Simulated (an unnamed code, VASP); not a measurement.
# Rh16N (Rh(100)): VASP beside the unnamed code

Aim: how closely do two programs agree when they are given the same cell, functional and k mesh?

Method: plane waves, with VASP 6.6.1 beside it; single point at RPBE, in the unnamed code.

**1. The structure**

The cell holds 17 atoms: 16 Rh and 1 N. Its edges and angles: a = 5.442 Å, b = 5.442 Å, c = 20.772 Å, α = 90.0°, β = 90.0°, γ = 90.0°. It derives from Rh. As first built, before any earlier steps moved the atoms: N over the bridge site of Rh(100). Vacuum lies along c.

**2. The unnamed code: single point, RPBE**

The unnamed code runs on its default PAW (the set named soft_2) files.

A single point gives forces, pressure and levels at one fixed geometry, so differences don't come from the geometry; what else differs is listed under the comparison.

input.yaml

```yaml
crystal:
  lattice:
    - [5.4415035991, 0.0, 0.0]
    - [0.0, 5.4415035991, 0.0]
    - [0.0, 0.0, 20.7715861422]
  atoms:
    - { symbol: Rh, position: [0.25, 0.25, 0.36107016] }
    - { symbol: Rh, position: [0.75, 0.25, 0.36107016] }
    - { symbol: Rh, position: [0.25, 0.75, 0.36107016] }
    - { symbol: Rh, position: [0.75, 0.75, 0.36107016] }
    - { symbol: Rh, position: [0.0, 0.0, 0.45369005] }
    - { symbol: Rh, position: [0.5, 0.0, 0.45369005] }
    - { symbol: Rh, position: [0.0, 0.5, 0.45369005] }
    - { symbol: Rh, position: [0.5, 0.5, 0.45369005] }
    - { symbol: Rh, position: [0.25, 0.2529738186, 0.5453653605] }
    - { symbol: Rh, position: [0.75, 0.2455027754, 0.5459748106] }
    - { symbol: Rh, position: [0.25, 0.7470261814, 0.5453653605] }
    - { symbol: Rh, position: [0.75, 0.7544972246, 0.5459748106] }
    - { symbol: Rh, position: [0.9941953443, 0.0, 0.6441401318] }
    - { symbol: Rh, position: [0.5058046557, 0.0, 0.6441401318] }
    - { symbol: Rh, position: [0.9964080193, 0.5, 0.6335657543] }
    - { symbol: Rh, position: [0.5035919807, 0.5, 0.6335657543] }
    - { symbol: "N", position: [0.25, 0.0, 0.69973537] }
hamiltonian:
  xc: rpbe
  pseudopotentials: { kind: paw }
kpoints:
  mp_grid: { grid: [4, 4, 1] }
scf:
  occupations: { method: methfessel_paxton, width: 0.15 }
  n_extra_bands: 8
efield:
  axis: 3
  dipole_correction: true
  ramp_width: 0.04
output:
  forces: true
  eigenvalues: true
  write_density: true
  write_potential: true
  elf: true
  volumetric_format: npy
```

On the command line:

```sh
$ dft run input.yaml --threads 8 --pin off --max-ram 18432MiB --backend cpu --events-out ev --progress --plain --runs-dir out
```

Numbers of over 12 decimals in the logs are rounded to 6 here.

Log:

```text
scf.n_extra_bands = 8 over 139 filled bands (N_el = 277.0): the run solves 147 bands
Engine: dft, aarch64-unknown-linux-gnu
Pseudopotentials: kind: paw
Pseudopotential: Rh, paw, valence charge 17, recommended cutoff 420 eV (normal), Rh.paw
Pseudopotential: N, paw, valence charge 5, recommended cutoff 420 eV (normal), N.paw
Functional definition: RPBE
  parameter kappa = 0.804
  parameter beta = 0.066725
  exchange = rpbe_x(kappa = kappa, mu = beta*pi^2/3)
  correlation = pbe_c(beta = beta)
Crystal: 17 atoms, lattice volume = 615.046 Å³
Basis set: ecut = 420 eV, 11945 PW (Γ), exchange–correlation on 80×80×288 points (8 copies of the dense FFT grid, shifted against one another)
Bands: 147, of which v1, the nominal top of the filled ones, is band 139 counted from 1 (138 counted from 0)
Symmetry: 4 space group operations
Space group: Pmm2 (ITA 25), of the structure as read, at distance tolerance 8.5e-5 Å
k-points: 9 of 16
Non-local potential: Rh, projectors of the file, l = 0: 3, l = 1: 2, l = 2: 2, l = 3: 1
Non-local potential: N, projectors of the file, l = 0: 2, l = 1: 2, l = 2: 1
PAW form: soft (Blöchl's): semilocal exchange-correlation on the pseudo side does not see the compensation charge
PAW frozen core: Rh, regenerated for the run's functional, and the local potential with it (the file was generated under x = pbe(κ = 0.804, μ = 0.219515), c = pbe(β = 0.066725))
PAW frozen core: N, regenerated for the run's functional, and the local potential with it (the file was generated under x = pbe(κ = 0.804, μ = 0.219515), c = pbe(β = 0.066725))
PAW one-centre angular grid: Rh, 590 points (default); XC on 64 Gauss nodes
PAW one-centre angular grid: N, 110 points (default); XC on 64 Gauss nodes
Initial density: superposition of atomic densities (neutral atoms: chi_scale 0, normalization atom), corrected by the library's trained network
Initial wavefunctions: pseudopotential atomic-orbital guess
Functional: x = rpbe, c = pbe(β = 0.066725)
SCF iter   1: F=—  HF=-102943.375139 eV  |F-HF|=—  |Δ(HF+E_count)|=         —  Δρ=1.01e-2  dr2=6.15e-1  ethr=1.77e-3  p=-0.102 e·Å  D=-3.00e-2 V/Å  ΔV_dip=0.62 eV  dr2_dipole=7.37e-3  V_vac-E_F(+/−)=5.36/4.73 eV  ⟨swp⟩=6.9  Hψ=5727  notcnv=0
efield: sawtooth ramp at fractional position 0.0104 (placed from the atoms, in the widest stretch of the axis that holds none; the zero of the levels goes with the place), width 0.0400; the density the first Hamiltonian is built on has a dipole p = -0.102 e·Å; the dipole correction subtracts the counter field D = -3.00e-2 V/Å, which shifts the + side's vacuum level by +0.62 eV against the − side's; the planar-averaged density in the ramp window peaks in size at 6.8e-5 e/Å³
preconditioner: auto → LDOS  [metal: Δε(μ)=0.009 eV  Ē_g=3.181 eV  σ=0.150 eV  W_gap=0.05  n_scr=130 (ndim 8)  ℏωp=18.3 eV  f_vac=0.551  D(μ)=28.59/eV (n_scr^D=262)  β→1.0]
SCF iter   2: F=—  HF=-102943.358078 eV  |F-HF|=—  |Δ(HF+E_count)|=   1.71e-2  S|Δr|=    0.00e0  Δρ=6.94e-3  dr2=2.21e-1  ethr=2.22e-4  p=-0.075 e·Å  D=-2.21e-2 V/Å  ΔV_dip=0.46 eV  dr2_dipole=4.03e-2  V_vac-E_F(+/−)=5.38/4.92 eV  ⟨swp⟩=2.0  Hψ=2404  notcnv=0
SCF iter   3: F=—  HF=-102943.324432 eV  |F-HF|=—  |Δ(HF+E_count)|=   3.36e-2  S|Δr|=    0.00e0  Δρ=2.02e-3  dr2=3.22e-2  ethr=7.97e-5  p=-0.089 e·Å  D=-2.61e-2 V/Å  ΔV_dip=0.54 eV  dr2_dipole=7.19e-4  V_vac-E_F(+/−)=5.39/4.85 eV  ⟨swp⟩=2.0  Hψ=2011  notcnv=0
SCF iter   4: F=—  HF=-102943.320614 eV  |F-HF|=—  |Δ(HF+E_count)|=   3.82e-3  S|Δr|=    0.00e0  Δρ=4.91e-4  dr2=2.29e-3  ethr=1.16e-5  p=-0.084 e·Å  D=-2.46e-2 V/Å  ΔV_dip=0.51 eV  dr2_dipole=2.46e-4  V_vac-E_F(+/−)=5.38/4.87 eV  ⟨swp⟩=3.0  Hψ=2364  notcnv=0
SCF iter   5: F=—  HF=-102943.320582 eV  |F-HF|=—  |Δ(HF+E_count)|=   3.23e-5  S|Δr|=    0.00e0  Δρ=1.75e-4  dr2=2.97e-4  ethr=8.25e-7  p=-0.083 e·Å  D=-2.45e-2 V/Å  ΔV_dip=0.51 eV  dr2_dipole=5.72e-5  V_vac-E_F(+/−)=5.38/4.87 eV  ⟨swp⟩=2.0  Hψ=2012  notcnv=0
SCF iter   6: F=—  HF=-102943.320712 eV  |F-HF|=—  |Δ(HF+E_count)|=   1.31e-4  S|Δr|=    0.00e0  Δρ=6.93e-5  dr2=3.81e-5  ethr=1.07e-7  p=-0.083 e·Å  D=-2.44e-2 V/Å  ΔV_dip=0.51 eV  dr2_dipole=1.09e-8  V_vac-E_F(+/−)=5.37/4.87 eV  ⟨swp⟩=2.2  Hψ=2047  notcnv=0
SCF iter   7: F=—  HF=-102943.320737 eV  |F-HF|=—  |Δ(HF+E_count)|=   2.42e-5  S|Δr|=    0.00e0  Δρ=2.66e-5  dr2=5.82e-6  ethr=1.38e-8  p=-0.083 e·Å  D=-2.43e-2 V/Å  ΔV_dip=0.51 eV  dr2_dipole=4.78e-10  V_vac-E_F(+/−)=5.37/4.87 eV  ⟨swp⟩=2.4  Hψ=2009  notcnv=0
SCF iter   8: F=—  HF=-102943.320744 eV  |F-HF|=—  |Δ(HF+E_count)|=   7.15e-6  S|Δr|=    0.00e0  Δρ=1.02e-5  dr2=8.08e-7  ethr=2.10e-9  p=-0.083 e·Å  D=-2.43e-2 V/Å  ΔV_dip=0.50 eV  dr2_dipole=1.37e-9  V_vac-E_F(+/−)=5.37/4.87 eV  ⟨swp⟩=3.0  Hψ=2059  notcnv=0
SCF iter   9: F=—  HF=-102943.320745 eV  |F-HF|=—  |Δ(HF+E_count)|=   1.31e-6  S|Δr|=    0.00e0  Δρ=4.24e-6  dr2=1.98e-7  ethr=2.92e-10  p=-0.082 e·Å  D=-2.43e-2 V/Å  ΔV_dip=0.50 eV  dr2_dipole=2.08e-9  V_vac-E_F(+/−)=5.37/4.87 eV  ⟨swp⟩=2.1  Hψ=2014  notcnv=0
SCF iter  10: F=-102943.320746 eV  HF=-102943.320746 eV  |F-HF|=9.10e-8  |Δ(HF+E_count)|=   4.89e-7  S|Δr|=    0.00e0  Δρ=1.53e-6  dr2=2.85e-8  ethr=3.61e-11  p=-0.082 e·Å  D=-2.43e-2 V/Å  ΔV_dip=0.50 eV  dr2_dipole=1.07e-9  V_vac-E_F(+/−)=5.37/4.87 eV  ⟨swp⟩=11.2  Hψ=10839  notcnv=0
SCF 1 converged in 10 iterations: F = -102943.320746 eV  dr2 = 2.85e-8
  greatest PAW one-centre occupation: 1.000 electrons in one spin orbital (limit 2), on the Rh atom at site 12 (counted from 0), in its partial waves of l = 0
WARN: The input density's exchange-correlation potential varies sharply where the density is thin. Do not read a vacuum level from v_tot or v_xc, or from such a field of the output density. On a cell that repeats whose density bears no net charge and no dipole along the vacuum's axis use v_es (v_loc + v_h of the components); under efield.dipole_correction with no amplitude use v_es + v_field, which holds any external [...]
SCF converged after 10 iterations
Stability not checked: this state was not tested for a lower state beside it, because cold or Methfessel-Paxton smearing, or corrected tetrahedra, fill the levels in a way that the test cannot read (fill_not_monotonic; see scf.lower_state_search)
Free energy (F): -102943.320746 eV
Harris-Foulkes:  -102943.320746 eV  (|F-HF|=9.10e-8)
Internal energy: -102943.305815 eV  (E = F + TS)
E sigma→0 (E₀):  -102943.317013 eV
Entropy (-TS):   -0.014931 eV (-0.878 meV/atom)
Fermi energy:    4.918443 eV
Step filling:    the computed levels leave a gap of 0.0124 eV = 0.1 smearing widths at the electron count; against every level under it full and every level over it empty, smearing changes F+E_penalty+E_count by -1.470 meV and its σ→0 estimate by +2.262 meV
Dipole field:    D = -0.024294 V/Å  (p = -0.082574 e·Å, saw-weighted, corrected)
Work function:   Φ+ = 5.3703 eV   Φ− = 4.8656 eV
Levels:          The Fermi level and band energies are counted from a zero that moves with the ramp; work functions are not
--- Per-component energies (eV) ---
  E_band       = -6027.336481
  E_kinetic    = 9275.894872
  E_local      = -347253.898843  (includes V_loc(G=0)·N_el)
  E_nonlocal   = 5721.969789
  E_hartree    = 167546.469078
  E_xc         = -3595.561565
  E_vxc        = -4505.704901  (∫ρ·V_xc dr)
  E_paw        = -57641.686776  (= ΣΔE_a)
  E_vpaw       = -4354.753513  (= ΣTr[D̂ρ^β])
  E_aug_tail   = 0.014443  (compensation charges beyond the density's cutoff)
  E_efield     = 0.001003  (sawtooth field / dipole correction)
  E_vefield    = -3.768356  (∫n·V_field dr)
  E_ewald      = 123005.176248
  E_core_change = -1.684064  (= ΣΔE_core)
  E_smearing   = -0.014931  (= −TS)
  E_closure    = 0.000000  (closes the sum)
  Σ components = -102943.320746   (vs F -102943.320746, Δ=0.00e0)
--- Forces (eV/Å), atoms counted from 1 ---
  atom   1  Rh     0.00000000    -0.00049512     0.39748315
  atom   2  Rh     0.00000000     0.01240290     0.40832988
  atom   3  Rh     0.00000000     0.00049512     0.39748315
  atom   4  Rh     0.00000000    -0.01240290     0.40832988
  atom   5  Rh     0.01933149     0.00000000    -0.30989147
  atom   6  Rh    -0.01933149     0.00000000    -0.30989147
  atom   7  Rh    -0.01284914     0.00000000    -0.64999468
  atom   8  Rh     0.01284914     0.00000000    -0.64999468
  atom   9  Rh     0.00000000    -0.04099033     0.00680412
  atom  10  Rh     0.00000000    -0.02217653     0.01203673
  atom  11  Rh     0.00000000     0.04099033     0.00680412
  atom  12  Rh     0.00000000     0.02217653     0.01203673
  atom  13  Rh     0.12773301     0.00000000     0.15334297
  atom  14  Rh    -0.12773301     0.00000000     0.15334297
  atom  15  Rh     0.01963775     0.00000000     0.06269446
  atom  16  Rh    -0.01963775     0.00000000     0.06269446
  atom  17  N      0.00000000     0.00000000    -0.16153771
  max |Σ_I F_I| component: 7.26e-5 eV/Å
--- Band table (eV; the first three rows and the last of 9) ---
  k-point 0: bands = [... 135 lower, 5.1451, 5.1480, 5.1652, 5.2739, 5.3460, 5.3898, 5.4821, 5.4984, ... 4 higher]
  k-point 1: bands = [... 135 lower, 4.8665, 4.8728, 5.0496, 5.1431, 5.1551, 5.2510, 5.2655, 5.2805, ... 4 higher]
  k-point 2: bands = [... 135 lower, 4.6564, 4.7578, 4.8296, 4.8819, 4.9862, 5.0110, 5.2120, 5.3902, ... 4 higher]
  k-point 8: bands = [... 135 lower, 4.0239, 4.0890, 4.1641, 4.4358, 4.4869, 4.5242, 4.5690, 4.7353, ... 4 higher]
```

Wall time 30 s (8 threads of Arm Neoverse N1, shared host); peak memory 3.1 GiB.

(Part 1 of 2 ends here.)

[Lines on the potential files, build, host, timing and source positions are cut from VASP's logs without a mark.]

[Logs are printed without paths, hosts, clocks, repeated set-up lines and the standing remarks that a program may print on its own settings, such as how far it seeks lower states.]

[Hosts, paths, dates, database ids (printed as entryN), source tags and the programs' standing remarks are cut or masked in the printed files.]
